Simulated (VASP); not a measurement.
Method: LDA (Ceperley-Alder, Perdew-Zunger), VASP's LDA PAW potentials (set 64) (plane waves; VASP).

The input files of a VASP run:

**KPOINTS**
```
Automatic mesh
0
Gamma
9 9 9
0 0 0
```

INCAR:
```
SYSTEM = Fe3Ge
PREC = Accurate; ENCUT = 400; LREAL = .False.
LASPH = .True.
EDIFF = 1E-6; NELM = 100; ALGO = Normal
LMAXMIX = 4
ISMEAR = 1; SIGMA = 0.1
ISPIN = 2
IBRION = 2; NSW = 60; ISIF = 3
EDIFFG = -0.02
LWAVE = .False.; LCHARG = .False.; LORBIT = 10
```

**POSCAR**
```
Fe3Ge
1
    0.0000000000     2.7848491184     2.7848491184
    2.7848491184    -0.0000000000     2.7848491184
    2.7848491184     2.7848491184    -0.0000000000
Fe Ge
3 1
Direct
  0.5000000000   0.5000000000   0.5000000000
  0.2500000000   0.2500000000   0.2500000000
  0.7500000000   0.7500000000   0.7500000000
  0.0000000000   0.0000000000   0.0000000000
```

POTCAR, in this order: Fe Ge_d (LDA.64 set). Program: vasp_std. The INCAR's line for the spin-polarised start is left out here.

Output

OUTCAR:
```
 ion  position               nearest neighbor table
   1  0.500  0.500  0.500-   2 2.41   2 2.41   2 2.41   3 2.41   3 2.41   3 2.41   3 2.41   2 2.41
                             4 2.78   4 2.78   4 2.78   4 2.78   4 2.78   4 2.78
   2  0.250  0.250  0.250-   4 2.41   4 2.41   4 2.41   1 2.41   1 2.41   1 2.41   4 2.41   1 2.41
                             3 2.78   3 2.78   3 2.78   3 2.78   3 2.78   3 2.78
   3  0.750  0.750  0.750-   1 2.41   1 2.41   1 2.41   4 2.41   4 2.41   4 2.41   4 2.41   1 2.41
                             2 2.78   2 2.78   2 2.78   2 2.78   2 2.78   2 2.78
   4  0.000  0.000  0.000-   3 2.41   3 2.41   3 2.41   2 2.41   2 2.41   2 2.41   3 2.41   2 2.41
                             1 2.78   1 2.78   1 2.78   1 2.78   1 2.78   1 2.78
  LATTYP: Found a face centered cubic cell.
 ALAT       =     5.5696982368
 Subroutine PRICEL returns:
 Original cell was already a primitive cell.
 Subroutine GETGRP returns: Found 48 space group operations
The static configuration has the point symmetry O_h .
The dynamic configuration has the point symmetry O_h .
The overall configuration has the point symmetry O_h .
 Subroutine INISYM returns: Found 48 space group operations
 Subroutine IBZKPT returns following result:
 Found     35 irreducible k-points:

 Following reciprocal coordinates:
            Coordinates               Weight
  0.000000  0.000000  0.000000      1.000000
  0.111111  0.000000  0.000000      8.000000
  0.222222  0.000000  0.000000      8.000000
  0.333333  0.000000  0.000000      8.000000
  0.444444  0.000000  0.000000      8.000000
  0.111111  0.111111  0.000000      6.000000
  0.222222  0.111111  0.000000     24.000000
  0.333333  0.111111  0.000000     24.000000
  0.444444  0.111111  0.000000     24.000000
 -0.444444  0.111111  0.000000     24.000000
 -0.333333  0.111111  0.000000     24.000000
 -0.222222  0.111111  0.000000     24.000000
 -0.111111  0.111111  0.000000     12.000000
  0.222222  0.222222  0.000000      6.000000
  0.333333  0.222222  0.000000     24.000000
  0.444444  0.222222  0.000000     24.000000
 -0.444444  0.222222  0.000000     24.000000
...
```

### OSZICAR
```
       N       E                     dE             d eps       ncg     rms          rms(c)
DAV:   1     0.275487165488E+03    0.27549E+03   -0.13939E+04  3946   0.265E+03
DAV:   2    -0.319160846160E+00   -0.27581E+03   -0.26408E+03  3780   0.501E+02
DAV:   3    -0.354285671113E+02   -0.35109E+02   -0.33428E+02  3846   0.161E+02
DAV:   4    -0.366360094544E+02   -0.12074E+01   -0.12005E+01  4440   0.363E+01
DAV:   5    -0.366593841133E+02   -0.23375E-01   -0.23369E-01  4550   0.494E+00    0.223E+01
DAV:   6    -0.349782165248E+02    0.16812E+01   -0.29549E+01  4751   0.776E+01    0.170E+01
DAV:   7    -0.376234369139E+02   -0.26452E+01   -0.18336E+01  4535   0.900E+01    0.271E+01
DAV:   8    -0.336319752172E+02    0.39915E+01   -0.17180E+01  4793   0.498E+01    0.565E+00
DAV:   9    -0.336913099837E+02   -0.59335E-01   -0.64468E-01  4434   0.873E+00    0.298E+00
DAV:  10    -0.336732829889E+02    0.18027E-01   -0.93963E-02  5289   0.491E+00    0.126E+00
DAV:  11    -0.336676073986E+02    0.56756E-02   -0.22365E-02  5437   0.198E+00    0.590E-01
DAV:  12    -0.336674192458E+02    0.18815E-03   -0.46708E-03  4514   0.970E-01    0.209E-01
DAV:  13    -0.336675154844E+02   -0.96239E-04   -0.28224E-04  5404   0.215E-01    0.792E-02
DAV:  14    -0.336674834572E+02    0.32027E-04   -0.10971E-04  5145   0.146E-01    0.414E-02
DAV:  15    -0.336674876919E+02   -0.42347E-05   -0.19392E-05  4500   0.507E-02    0.208E-02
DAV:  16    -0.336674866569E+02    0.10351E-05   -0.51381E-06  3955   0.358E-02    0.619E-03
DAV:  17    -0.336674866576E+02   -0.77853E-09   -0.98038E-07  2388   0.982E-03
   1 F= -.33667487E+02 E0= -.33668113E+02  d E =-.336675E+02  mag=     4.6612
       N       E                     dE             d eps       ncg     rms          rms(c)
DAV:   1    -0.336999925125E+02   -0.32506E-01   -0.61787E-01  3972   0.129E+01    0.154E+00
DAV:   2    -0.336745977361E+02    0.25395E-01   -0.12199E-01  4343   0.597E+00    0.933E-01
DAV:   3    -0.336822128552E+02   -0.76151E-02   -0.46858E-02  5077   0.471E+00    0.165E+00
DAV:   4    -0.336684596942E+02    0.13753E-01   -0.24329E-02  5159   0.374E+00    0.452E-01
DAV:   5    -0.336672008246E+02    0.12589E-02   -0.19876E-03  4738   0.559E-01    0.163E-01
DAV:   6    -0.336667978541E+02    0.40297E-03   -0.34763E-04  5328   0.233E-01    0.645E-02
DAV:   7    -0.336667590911E+02    0.38763E-04   -0.91812E-05  4587   0.146E-01    0.354E-02
DAV:   8    -0.336667579245E+02    0.11666E-05   -0.18884E-05  4216   0.822E-02    0.149E-02
DAV:   9    -0.336667577610E+02    0.16353E-06   -0.10342E-06  2171   0.116E-02
   2 F= -.33666758E+02 E0= -.33667297E+02  d E =0.728897E-03  mag=     4.5710
       N       E                     dE             d eps       ncg     rms          rms(c)
DAV:   1    -0.336812185178E+02   -0.14461E-01   -0.24975E-01  3954   0.828E+00    0.967E-01
DAV:   2    -0.336711950885E+02    0.10023E-01   -0.49291E-02  4294   0.378E+00    0.602E-01
DAV:   3    -0.336742765876E+02   -0.30815E-02   -0.20108E-02  5055   0.310E+00    0.103E+00
DAV:   4    -0.336686130316E+02    0.56636E-02   -0.10657E-02  5185   0.240E+00    0.281E-01
DAV:   5    -0.336681154884E+02    0.49754E-03   -0.79986E-04  4573   0.335E-01    0.100E-01
DAV:   6    -0.336679570877E+02    0.15840E-03   -0.14066E-04  5330   0.149E-01    0.398E-02
DAV:   7    -0.336679417491E+02    0.15339E-04   -0.34132E-05  4432   0.870E-02    0.204E-02
DAV:   8    -0.336679414048E+02    0.34435E-06   -0.47714E-06  3416   0.424E-02
   3 F= -.33667941E+02 E0= -.33668568E+02  d E =-.454747E-03  mag=     4.6298
```

**OUTCAR**
```
------------------------ aborting loop because EDIFF is reached ----------------------------------------
  FORCE on cell =-STRESS in cart. coord.  units (eV):
  Direction    XX          YY          ZZ          XY          YZ          ZX
  --------------------------------------------------------------------------------------
  Total        0.0148558      0.0148558      0.0148558      0.0000000      0.0000000     -0.0000000
  in kB        0.5530274      0.5530274      0.5530274      0.0000000      0.0000000     -0.0000000
  external PRESSURE =       0.5530274 kB  Pullay stress =       0.0000000 kB
  volume of cell :       43.04
      direct lattice vectors                 reciprocal lattice vectors
     0.000000000  2.781485793  2.781485793    -0.179760041  0.179760041  0.179760041
     2.781485793  0.000000000  2.781485793     0.179760041 -0.179760041  0.179760041
     2.781485793  2.781485793 -0.000000000     0.179760041  0.179760041 -0.179760041
 POSITION                                       TOTAL-FORCE (eV/Angst)
 -----------------------------------------------------------------------------------
      2.78149      2.78149      2.78149        -0.000000      0.000000     -0.000000
      1.39074      1.39074      1.39074        -0.000000     -0.000000     -0.000000
      4.17223      4.17223      4.17223         0.000000      0.000000      0.000000
      0.00000      0.00000      0.00000        -0.000000      0.000000     -0.000000
 -----------------------------------------------------------------------------------
    total drift:                                0.000000      0.000000      0.000000
  FREE ENERGIE OF THE ION-ELECTRON SYSTEM (eV)
  ---------------------------------------------------
  free  energy   TOTEN  =       -33.6679414048 eV

  energy  without entropy=      -33.6698206830  energy(sigma->0) =      -33.66856783

 total charge

# of ion       s       p       d       tot
------------------------------------------
    1        0.498   0.588   6.318   7.404
    2        0.444   0.591   6.551   7.585
    3        0.444   0.591   6.551   7.585
    4        1.084   1.398  10.176  12.658
--------------------------------------------------
tot          2.471   3.167  29.596  35.233

 magnetization (x)

# of ion       s       p       d       tot
------------------------------------------
    1       -0.003  -0.014   2.390   2.373
    2       -0.008  -0.018   1.142   1.116
    3       -0.008  -0.018   1.142   1.116
    4        0.007  -0.038  -0.009  -0.039
--------------------------------------------------
tot         -0.012  -0.088   4.667   4.566

 reached required accuracy - stopping structural energy minimisation
```
(Selected blocks of OUTCAR.)

File CONTCAR:
```
Fe3Ge
   1.00000000000000
     0.0000000000000000    2.7814857930037538    2.7814857930037538
     2.7814857930037538    0.0000000000000000    2.7814857930037538
     2.7814857930037538    2.7814857930037538   -0.0000000000000000
  Fe              Ge
     3     1
Direct
     0.5000000000000000    0.5000000000000000    0.5000000000000000
     0.2500000000000000    0.2500000000000000    0.2500000000000000
     0.7500000000000000    0.7500000000000000    0.7500000000000000
     0.0000000000000000    0.0000000000000000    0.0000000000000000
```

The run has a spin-polarised start.

The structure comes from a computed database's Fe3Ge entry (Fm-3m); how it stands against other phases isn't given here. This run relaxes it. Symmetry was kept, so distortions that lower it aren't found. The start is the result of an earlier pass.
